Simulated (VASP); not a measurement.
Method: PBE GGA, VASP's PBE PAW potentials (set 64) (plane waves; VASP).

VASP ran on this input.

### POSCAR
```
Al(100) slab
1
    2.8537174417     0.0000000000     0.0000000000
    0.0000000000     2.8537174417     0.0000000000
    0.0000000000     0.0000000000    31.0903498174
Al
8
Direct
  0.5000000000   0.0000000000   0.2676312302
  0.0000000000   0.5000000000   0.3337818088
  0.5000000000   0.0000000000   0.4009433775
  0.0000000000   0.5000000000   0.4673857738
  0.5000000000   0.0000000000   0.5326142262
  0.0000000000   0.5000000000   0.5990566225
  0.5000000000   0.0000000000   0.6662181912
  0.0000000000   0.5000000000   0.7323687698
```

**KPOINTS**
```
Regular mesh
0
Gamma
  10 10 1
0 0 0
```

**INCAR**
```
! general
SYSTEM = Al(100) slab
PREC   = Normal
ENCUT  = 400
LREAL  = .FALSE.   ! projection in real space or not
LASPH  = .TRUE.   ! aspherical one-centre terms

! electronic loop
EDIFF  = 1E-6   ! SCF stop (eV)
NELM   = 100
NELMIN = 4
ALGO   = Normal

! smearing
ISMEAR = 1   ! Methfessel-Paxton
SIGMA  = 0.1   ! width (eV)

! functional
GGA    = PE

! output
LWAVE  = .FALSE.
LCHARG = .FALSE.
LORBIT = 11
LVHAR  = .TRUE.

! other
LDIPOL = .TRUE.
IDIPOL = 3
DIPOL  = 0.5 0.5 0.5
```

POTCAR, in this order: Al (PBE.64 set). Program: vasp_std. Read from the step before: WAVECAR.

**Question.** What will the output report for the number of irreducible k-points (NKPTS), largest plane-wave count, number of space-group operations, FFT grid (NGX, NGY, NGZ)?

**Answer.** 
* **number of irreducible k-points (NKPTS)**: 21
* **largest plane-wave count**: 4689
* **number of space-group operations**: 16
* **FFT grid (NGX, NGY, NGZ)**: 14 × 14 × 160

The cell is a thin slab with vacuum, built from Al (fcc): (100) face.
